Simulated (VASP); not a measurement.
# CdSe (P6_3mc) in VASP: further runs, part 2 of 2

VASP 6.6.1. The steps go on from the part before.

### 3 Single point, LDA

This run uses another cell than the first one, of 29.07 Å³/atom.

File INCAR:

```
PREC = Accurate
ENCUT = 520
EDIFF = 1E-6
ISMEAR = 0
SIGMA = 0.01
LREAL = F
LASPH = T
NELM = 60
ALGO = Normal
ISIF = 2
LWAVE = F
LCHARG = T
GGA = CA
LELF = T
LVHAR = T
NBANDS = 26
```

File KPOINTS:

```
regular mesh
0
Gamma
  6 6 4
```

File POSCAR:

```
CdSe
1.0
    4.2950000000      0.0000000000      0.0000000000
   -2.1475000000      3.7195791093      0.0000000000
    0.0000000000      0.0000000000      7.2786116173
Cd Se
2 2
Direct
    0.3333333333      0.6666666667      0.0000000000
    0.6666666667      0.3333333333      0.5000000000
    0.3333333333      0.6666666667      0.3770000000
    0.6666666667      0.3333333333      0.8770000000
```

Potentials or basis: VASP PAW LDA potentials, release 64 (Cd, Se).

Run with:

```console
cat potpaw_LDA.64/Cd/POTCAR potpaw_LDA.64/Se/POTCAR > POTCAR
mpirun -np 1 vasp_std > vasp.out
```

OUTCAR:

```text
PREC = Accurate
   ENCUT = 520
   EDIFF = 1E-6
   ISMEAR = 0
   LREAL = F
   LASPH = T
   NELM = 60
   ISIF = 2
   GGA = CA

 ion  position               nearest neighbor table
   1  0.333  0.667  0.000-   4 2.64   4 2.64   4 2.64   3 2.74
   2  0.667  0.333  0.500-   3 2.64   3 2.64   3 2.64   4 2.74
   3  0.333  0.667  0.377-   2 2.64   2 2.64   2 2.64   1 2.74
   4  0.667  0.333  0.877-   1 2.64   1 2.64   1 2.64   2 2.74

  LATTYP: Found a hexagonal cell.
 ALAT       =     4.2950000000
 C/A-ratio  =     1.6946709237

  Lattice vectors:

 A1 = (   4.2950000000,   0.0000000000,   0.0000000000)
 A2 = (  -2.1475000000,   3.7195791093,   0.0000000000)
 A3 = (   0.0000000000,   0.0000000000,   7.2786116173)

Analysis of symmetry for initial positions (statically):
=====================================================================
 Subroutine PRICEL returns:
 Original cell was already a primitive cell.

 Routine SETGRP: Setting up the symmetry group for a
 hexagonal supercell.

 Subroutine GETGRP returns: Found 12 space group operations
 (whereof  6 operations were pure point group operations)
 out of a pool of 24 trial point group operations.

The static configuration has the point symmetry C_3v.
 The point group associated with its full space group is C_6v.

Analysis of symmetry for dynamics (positions and initial velocities):
=====================================================================
 Subroutine PRICEL returns:
 Original cell was already a primitive cell.

 Routine SETGRP: Setting up the symmetry group for a
 hexagonal supercell.

 Subroutine GETGRP returns: Found 12 space group operations
 (whereof  6 operations were pure point group operations)
 out of a pool of 24 trial point group operations.

The dynamic configuration has the point symmetry C_3v.
 The point group associated with its full space group is C_6v.

 Subroutine INISYM returns: Found 12 space group operations
 (whereof  6 operations are pure point group operations),
 and found     1 'primitive' translations

----------------------------------------------------------------------------------------

                                     Primitive cell

  volume of cell :     116.2801

  direct lattice vectors                    reciprocal lattice vectors
     4.295000000  0.000000000  0.000000000     0.232828871  0.134423811  0.000000000
    -2.147500000  3.719579109  0.000000000     0.000000000  0.268847622  0.000000000
     0.000000000  0.000000000  7.278611617     0.000000000  0.000000000  0.137388839

  length of vectors
     4.295000000  4.295000000  7.278611617     0.268847622  0.268847622  0.137388839

  position of ions in fractional coordinates (direct lattice)
     0.333333333  0.666666667  0.000000000
     0.666666667  0.333333333  0.500000000
     0.333333333  0.666666667  0.377000000
     0.666666667  0.333333333  0.877000000

  ion indices of the primitive-cell ions
   primitive index   ion index
                 1           1
                 2           2
                 3           3
                 4           4

----------------------------------------------------------------------------------------

 KPOINTS: regular mesh

Automatic generation of k-mesh.
 Grid dimensions read from file:
 generate k-points for:    6    6    4

 Generating k-lattice:

  Cartesian coordinates                     Fractional coordinates (reciprocal lattice)
     0.038804812  0.022403969  0.000000000     0.166666667  0.000000000  0.000000000
     0.000000000  0.044807937  0.000000000     0.000000000  0.166666667  0.000000000
     0.000000000  0.000000000  0.034347210     0.000000000  0.000000000  0.250000000

  Length of vectors
     0.044807937  0.044807937  0.034347210

  Shift w.r.t. Gamma in fractional coordinates (k-lattice)
     0.000000000  0.000000000  0.000000000

 Subroutine IBZKPT returns following result:
 ===========================================

 Found     21 irreducible k-points:

 Following reciprocal coordinates:
            Coordinates               Weight
  0.000000  0.000000  0.000000      1.000000
  0.166667  0.000000  0.000000      6.000000
  0.333333  0.000000  0.000000      6.000000
  0.500000  0.000000  0.000000      3.000000
  0.166667  0.166667  0.000000      6.000000
  0.333333  0.166667  0.000000     12.000000
[... 13 lines left out ...]
  0.333333  0.166667  0.500000     12.000000
  0.333333  0.333333  0.500000      2.000000
   k-points           NKPTS =     21   k-points in BZ     NKDIM =     21   number of bands    NBANDS=     26
   number of dos      NEDOS =    301   number of ions     NIONS =      4
   total plane-waves  NPLWV =  55296
   dimension x,y,z NGX =    32 NGY =   32 NGZ =   54
   dimension x,y,z NGXF=    64 NGYF=   64 NGZF=  108
   ions per type =               2   2
   NGX,Y,Z   is equivalent  to a cutoff of  12.39, 12.39, 12.33 a.u.
   NGXF,Y,Z  is equivalent  to a cutoff of  24.77, 24.77, 24.67 a.u.
 SYSTEM =  unknown system
   PREC   = accura    normal or accurate (medium, high low for compatibility)
   ISTART =      0    job   : 0-new  1-cont  2-samecut
   ICHARG =      2    charge: 1-file 2-atom 10-const
   ISPIN  =      1    spin polarized calculation?
   LNONCOLLINEAR =      F non collinear calculations
   LSORBIT =      F    spin-orbit coupling
   LASPH  =      T    aspherical Exc in radial PAW
   ENCUT  =  520.0 eV  38.22 Ry    6.18 a.u.   7.99  7.99 13.53*2*pi/ulx,y,z
   NELM   =     60;   NELMIN=  2; NELMDL= -5     # of ELM steps
   EDIFF  = 0.1E-05   stopping-criterion for ELM
   LREAL  =      F    real-space projection
   EDIFFG = 0.1E-04   stopping-criterion for IOM
   NSW    =      0    number of steps for IOM
   IBRION =     -1    ionic relax: 0-MD 1-quasi-New 2-CG
   NFREE  =      0    steps in history (QN), initial steepest desc. (CG)
   ISIF   =      2    stress and relaxation
   ISYM   =      2    0-nonsym 1-usesym 2-fastsym
   POTIM  = 0.5000    time-step for ionic-motion
   TEBEG  =    0.0;   TEEND  =   0.0 temperature during run
   PSTRESS=    0.0 pullay stress
   NELECT =      36.0000    total number of electrons
   NUPDOWN=      -1.0000    fix difference up-down
   EMIN   =  10.00;   EMAX   =-10.00  energy-range for DOS
   EFERMI =   0.00;   METHOD = LEGACY
   ISMEAR =     0;   SIGMA  =   0.01  broadening in eV -4-tet -1-fermi 0-gaus
   EFERMI_NEDOS =   21; number of points for ismear=-14 and -15
   IALGO  =     38    algorithm
   IMIX   =      4    mixing-type and parameters
     AMIX     =   0.40;   BMIX     =  1.00
     AMIX_MAG =   1.60;   BMIX_MAG =  1.00
  volume/ion in A,a.u.               =      29.07       196.17
  Fermi-wavevector in a.u.,A,eV,Ry     =   1.107492  2.092856 16.688062  1.226538
  Thomas-Fermi vector in A             =   2.244007
   LORBIT       =      0    0 simple, 1 ext, 2 COOP (PROOUT), +10 PAW based schemes
   GGA     = CA    functional components
   LHFCALC =     F    Hartree Fock is set to
   AEXX    =    0.0000 exact exchange contribution
   IVDW    =     0    specifies the selected vdW correction
   LEPSILON=     F    determine dielectric tensor
   LRPA    =     F    only Hartree local field effects (RPA)
 non-spin polarized calculation
 Gauss-broadening in eV      SIGMA  =   0.01
  energy-cutoff  :      520.00
  volume of cell :      116.28
 maximum number of plane-waves:      3142
 NGX is ok and might be reduce to    32
   NGX = 15   NGY = 15   NGZ = 27

 number of electron      35.9999986 magnetization

 Free energy of the ion-electron system (eV)
  ---------------------------------------------------
  ext. energy  EPLUGINS =         0.00000000
  ---------------------------------------------------
  free energy    TOTEN  =       -13.41575193 eV

  energy without entropy =      -13.41575193  energy(sigma->0) =      -13.41575193

 E-fermi :   0.6684     XC(G=0):  -9.1399

 val. band max:        0.5899670362   @ k =   0.0000   0.0000   0.0000
 cond. band min:       0.9219932042   @ k =   0.0000   0.0000   0.0000
 fundamental gap:      0.3320261680
 Fermi energy:         0.6683559978

 k-point     1 :       0.0000    0.0000    0.0000
  band No.  band energies     occupation
      1     -11.9241      2.00000
      2     -11.6018      2.00000
      3      -7.3022      2.00000
      4      -7.3022      2.00000
      5      -7.2625      2.00000
      6      -7.2503      2.00000
[... 598 lines left out ...]
     25       9.2258      0.00000
     26       9.2518      0.00000

------------------------ aborting loop because EDIFF is reached ----------------------------------------

  FORCE on cell =-STRESS in cart. coord.  units (eV):
  Direction    XX          YY          ZZ          XY          YZ          ZX
  --------------------------------------------------------------------------------------
  -------------------------------------------------------------------------------------
  Total       -1.3903103     -1.3903103     -3.5135774      0.0000000     -0.0000000      0.0000000
  in kB      -19.1565280    -19.1565280    -48.4121753      0.0000000     -0.0000000      0.0000000
  external PRESSURE =     -28.9084104 kB  Pullay stress =       0.0000000 kB

 VOLUME and BASIS-vectors are now :
 -----------------------------------------------------------------------------
  energy-cutoff  :      520.00
  volume of cell :      116.28
      direct lattice vectors                 reciprocal lattice vectors
     4.295000000  0.000000000  0.000000000     0.232828871  0.134423811  0.000000000
    -2.147500000  3.719579109  0.000000000     0.000000000  0.268847622  0.000000000
     0.000000000  0.000000000  7.278611617     0.000000000  0.000000000  0.137388839

 POSITION                                       TOTAL-FORCE (eV/Angst)
 -----------------------------------------------------------------------------------
     -0.00000      2.47972      0.00000         0.000000      0.000000      0.200188
      2.14750      1.23986      3.63931        -0.000000     -0.000000      0.200188
     -0.00000      2.47972      2.74404         0.000000     -0.000000     -0.200188
      2.14750      1.23986      6.38334        -0.000000      0.000000     -0.200188
 -----------------------------------------------------------------------------------
    total drift:                               -0.000000      0.000000     -0.000049

  FREE ENERGIE OF THE ION-ELECTRON SYSTEM (eV)
  ---------------------------------------------------
  free  energy   TOTEN  =       -13.4157519276 eV

  energy  without entropy=      -13.4157519276  energy(sigma->0) =      -13.41575193
```

stdout:

```text
POSCAR found type information on POSCAR CdSe
 POSCAR found :  2 types and       4 ions
 scaLAPACK will be used
 LDA part: xc-table for (Slater(with rela. corr.)+CA(PZ))
 , standard interpolation
 POSCAR, INCAR and KPOINTS ok, starting setup
 FFT: planning ... GRIDC
 FFT: planning ... GRID_SOFT
 FFT: planning ... GRID
 WAVECAR not read
 entering main loop
```

Run time: 50 s. Hardware: 1 thread of Intel Xeon 8259CL, shared host; peak memory 0.21 GiB.

Results:

* Free energy: -13.4158 eV
* Pressure: -2.9 GPa
* Largest force: 0.200 eV/Å
* Band gap on the k mesh: 0.33 eV

Forces on the atoms (eV/Å):
```
Cd   0.000  0.000  0.200
Cd   0.000  0.000  0.200
Se   0.000  0.000 -0.200
Se   0.000  0.000 -0.200
```

Levels at points of the mesh, in eV from the valence-band top:
| k point | band 14 | band 15 | band 16 | band 17 | band 18 | band 19 | band 20 | band 21 | band 22 | band 23 |
| --- | --- | --- | --- | --- | --- | --- | --- | --- | --- | --- |
| (0.00, 0.00, 0.00) | -0.64 | -0.64 | -0.18 | 0.00 | 0.00 | 0.33 | 2.09 | 5.63 | 5.83 | 5.83 |
| (0.50, 0.00, 0.00) | -3.72 | -2.56 | -1.73 | -1.30 | -0.80 | 2.87 | 3.24 | 4.45 | 5.56 | 6.40 |
| (0.00, 0.00, 0.50) | -2.74 | -0.34 | -0.34 | -0.34 | -0.34 | 2.12 | 2.12 | 5.47 | 5.47 | 6.22 |
| (0.50, 0.00, 0.50) | -4.19 | -1.41 | -1.41 | -1.30 | -1.30 | 2.64 | 2.64 | 4.61 | 4.61 | 7.36 |

Caveat: semilocal functionals underestimate gaps, and a narrow one can read as zero.
